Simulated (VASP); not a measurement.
# Ti₆Al₂C: nudged elastic band

Ti₆Al₂C, defect, 9 atoms in the cell. PBE, nudged elastic band; PAW potentials Ti_sv, Al, C (PBE set).

Path: an interstitial C atom hops to the next site of its kind; Moving images: 3.

## Input

INCAR.step1:
```
ALGO = Normal
EDIFF = 1E-6
EDIFFG = -0.02
ENCUT = 400
IBRION = 2
ISIF = 2
ISMEAR = 1
KPAR = 6
LASPH = True
LCHARG = False
LREAL = False
LWAVE = False
NELM = 100
NSW = 100
POTIM = 0.5
PREC = Normal
SIGMA = 0.1
```

INCAR.step3:
```
ALGO = Normal
EDIFF = 1E-6
EDIFFG = -0.05
ENCUT = 400
IBRION = 1
IMAGES = 3
ISMEAR = 1
KPAR = 2
LASPH = True
LCHARG = False
LREAL = False
LWAVE = False
NELM = 100
NSW = 100
POTIM = 0.3
PREC = Normal
SIGMA = 0.1
SPRING = -5
```

KPOINTS:
```
k-points
0
Gamma
  8 8 2
```

00/POSCAR:
```
Ti6Al2C
1.0
    2.9275422229      0.0000000000      0.0000000000
   -1.4637711114      2.5353259357      0.0000000000
    0.0000000000      0.0000000000     18.4527240000
Ti Al C
6 2 1
Direct
    0.3333333333      0.6666666667      0.1268856483
    0.3333333333      0.6666666667      0.6247251703
    0.3333333333      0.6666666667      0.3803567243
    0.3333333333      0.6666666667      0.8719147887
    0.6666666667      0.3333333333      0.9938233483
    0.6666666667      0.3333333333      0.5018287957
    0.6666666667      0.3333333333      0.2507760908
    0.6666666667      0.3333333333      0.7480076031
    0.0000000000      0.0000000000      0.1891818305
```

01/POSCAR:
```
Ti6Al2C
1.0
    2.9275422229      0.0000000000      0.0000000000
   -1.4637711114      2.5353259357      0.0000000000
    0.0000000000      0.0000000000     18.4527240000
Ti Al C
6 2 1
Direct
    0.3333389514      0.6666562991      0.1196940837
    0.3333389519      0.6666820545      0.6214382345
    0.3333507064      0.6666731875      0.3746217121
    0.3333228565      0.6666504278      0.8685873416
    0.6667002382      0.3333387031      0.9907724815
    0.6666728060      0.3333484365      0.4989201781
    0.6666368766      0.3330722180      0.2520653161
    0.6666567373      0.3333170932      0.7449324166
   -0.0000181244      0.0002615802      0.2164682359
```

02/POSCAR:
```
Ti6Al2C
1.0
    2.9275422229      0.0000000000      0.0000000000
   -1.4637711114      2.5353259357      0.0000000000
    0.0000000000      0.0000000000     18.4527240000
Ti Al C
6 2 1
Direct
    0.3333341300      0.6666606713      0.1155303846
    0.3333448996      0.6666812806      0.6194846498
    0.3333385376      0.6666633931      0.3705486668
    0.3333349729      0.6666591108      0.8666325881
    0.6666704185      0.3333266281      0.9889747003
    0.6666815803      0.3333444861      0.4971176375
    0.6666401835      0.3326839295      0.2430257040
    0.6666686372      0.3333263064      0.7431339894
   -0.0000133596      0.0006541939      0.2430516797
```

03/POSCAR:
```
Ti6Al2C
1.0
    2.9275422229      0.0000000000      0.0000000000
   -1.4637711114      2.5353259357      0.0000000000
    0.0000000000      0.0000000000     18.4527240000
Ti Al C
6 2 1
Direct
    0.3333502609      0.6666729408      0.1114782145
    0.3333250544      0.6666544440      0.6175301277
    0.3333394160      0.6666565709      0.3664057652
    0.3333366590      0.6666775588      0.8646809790
    0.6666700042      0.3333432036      0.9871872672
    0.6667010964      0.3333398860      0.4953217571
    0.6666368708      0.3330723980      0.2340388712
    0.6666587473      0.3333215759      0.7412056581
   -0.0000181091      0.0002614219      0.2696513601
```

04/POSCAR:
```
Ti6Al2C
1.0
    2.9275422229      0.0000000000      0.0000000000
   -1.4637711114      2.5353259357      0.0000000000
    0.0000000000      0.0000000000     18.4527240000
Ti Al C
6 2 1
Direct
    0.3333333333      0.6666666667      0.1057481822
    0.3333333333      0.6666666667      0.6142012586
    0.3333333333      0.6666666667      0.3592168817
    0.3333333333      0.6666666667      0.8613961906
    0.6666666667      0.3333333333      0.9842910048
    0.6666666667      0.3333333333      0.4922622523
    0.6666666667      0.3333333333      0.2353363595
    0.6666666667      0.3333333333      0.7381116952
    0.0000000000      0.0000000000      0.2969361751
```

POSCAR.step1:
```
Ti6Al2C
1.0
    2.9275422229      0.0000000000      0.0000000000
   -1.4637711114      2.5353259357      0.0000000000
    0.0000000000      0.0000000000     18.4527240000
Ti Al C
6 2 1
Direct
    0.3333333333      0.6666666667      0.1247030000
    0.3333333333      0.6666666667      0.6247030000
    0.3333333333      0.6666666667      0.3752970000
    0.3333333333      0.6666666667      0.8752970000
    0.6666666667      0.3333333333      0.0000000000
    0.6666666667      0.3333333333      0.5000000000
    0.6666666667      0.3333333333      0.2500000000
    0.6666666667      0.3333333333      0.7500000000
    0.0000000000      0.0000000000      0.1875000000
```

POSCAR.step2:
```
Ti6Al2C
1.0
    2.9275422229      0.0000000000      0.0000000000
   -1.4637711114      2.5353259357      0.0000000000
    0.0000000000      0.0000000000     18.4527240000
Ti Al C
6 2 1
Direct
    0.3333333333      0.6666666667      0.1247030000
    0.3333333333      0.6666666667      0.6247030000
    0.3333333333      0.6666666667      0.3752970000
    0.3333333333      0.6666666667      0.8752970000
    0.6666666667      0.3333333333      0.0000000000
    0.6666666667      0.3333333333      0.5000000000
    0.6666666667      0.3333333333      0.2500000000
    0.6666666667      0.3333333333      0.7500000000
    0.0000000000      0.0000000000      0.3125000000
```

Commands (each step's output is kept before the next begins):
```
cat potpaw_PBE.64/Ti_sv/POTCAR potpaw_PBE.64/Al/POTCAR potpaw_PBE.64/C/POTCAR > POTCAR
cp INCAR.step1 INCAR
cp POSCAR.step1 POSCAR
mpirun -np 6 vasp_std > vasp.out
cp POSCAR.step2 POSCAR
mpirun -np 6 vasp_std > vasp.out
# 00 and 04 hold the relaxed ends; the images between are interpolated (pair-distance (IDPP))
cp INCAR.step3 INCAR
mpirun -np 6 vasp_std > vasp.out
```

## Result

- Barrier (eV): 3.405
- Barrier of the reverse step (eV): 3.404
- Energy of the second end over the first (eV): 0.000
- Top of the path (share of its length): 0.50
- Length of the path (Å): 3.07
- Steps of the band: 48
- Ionic steps, all stages: 74
- Electronic steps, all stages: 2019

Energy along the relaxed band:

| Image | Distance along the path (Å) | Energy above the first end (eV) | Slope along the path (eV/Å) | Largest force across the path (eV/Å) |
|---|---|---|---|---|
| 0 | 0.000 | 0.000 | relaxed end |  |
| 1 | 0.771 | 0.941 | 3.108 | 0.029 |
| 2 | 1.533 | 3.404 | 0.002 | 0.044 |
| 3 | 2.296 | 0.941 | -3.108 | 0.027 |
| 4 | 3.066 | 0.000 | relaxed end |  |

The two ends have the same energy within 0.01 eV.

Limits: the cell holds 9 atoms, so the vacancy or interstitial meets its own images and the barrier isn't that of a lone defect; the middle image stays on the straight, symmetric line between the sites; a way around it wasn't tried.

VASP 6.6.1 took 3070 s on 6 cores (AMD EPYC 7R13 (Zen 3)), a shared host.
